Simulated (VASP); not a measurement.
VASP runs on LaIn₅Rh (space group P4/mmm) share one base input (PBEsol GGA, plane waves, VASP's PBE PAW potentials (set 64)) and change the settings named in each case.

**POSCAR**
```
LaIn5Rh
1
    4.6425540000     0.0000000000     0.0000000000
    0.0000000000     4.6425540000     0.0000000000
    0.0000000000     0.0000000000     7.5303380000
La In Rh
1 5 1
Direct
  0.0000000000   0.0000000000   0.0000000000
  0.5000000000   0.5000000000   0.0000000000
  0.5000000000   0.0000000000   0.6922300000
  0.5000000000   0.0000000000   0.3077700000
  0.0000000000   0.5000000000   0.6922300000
  0.0000000000   0.5000000000   0.3077700000
  0.0000000000   0.0000000000   0.5000000000
```

File KPOINTS:
```
K-points
0
Gamma
5 5 3
```

### INCAR
```
SYSTEM = LaIn5Rh
PREC = Accurate; ENCUT = 300; LREAL = .FALSE.
LASPH = .TRUE.
EDIFF = 1E-6; NELM = 100; ALGO = Normal
LMAXMIX = 6
ISMEAR = -1; SIGMA = 0.05
GGA = PS
ISIF = 2
LWAVE = .FALSE.; LCHARG = .FALSE.
```

POTCAR, in this order: La In_d Rh_pv (PBE.64 set). Program: vasp_std.

| change | E(σ→0) (eV/atom) | pressure (GPa) | largest force (eV/Å) | −TS (eV) |
|---|---|---|---|---|
| base run | -4.5520 | 0.57 | 0.212 | -0.0252 |
| GGA removed, POTCAR La In_d Rh_pv (LDA.64 set) | -4.8529 | -1.74 | 0.145 | -0.0284 |
| GGA_COMPAT = .FALSE., LNONCOLLINEAR = .TRUE., LSORBIT = .TRUE., MAGMOM = 0.0 0.0 0.0 0.0 0.0 0.0 0.0 0.0 0.0 0.0 0.0 0.0 0.0 0.0 0.0 0.0 0.0 0.0 0.0 0.0 0.0, program vasp_ncl | -4.6433 | 0.51 | 0.214 | -0.0250 |
| KPOINTS 2×2×1 Γ-centred mesh | -4.5117 | 1.49 | 0.054 | -0.0765 |
 Energies of different potentials or functionals have different zeros.  Unless said otherwise, spin-orbit coupling is left out, though it shifts the bands of the heavy elements here. At 300 eV the pressure can carry a Pulay error.

Left out are runs that ran out of time, are held back, or changed the cell or the kind of run, fixed moments of cells without a moment, rows past the twelfth, gaps on odd meshes, pressures of charged cells and columns that move by less than the noise.

The structure comes from a computed database's LaIn5Rh entry (P4/mmm); how it stands against other phases isn't given here. The cell was not relaxed at this level, forces remain on its atoms, its lattice was scaled by up to 2.5 %.
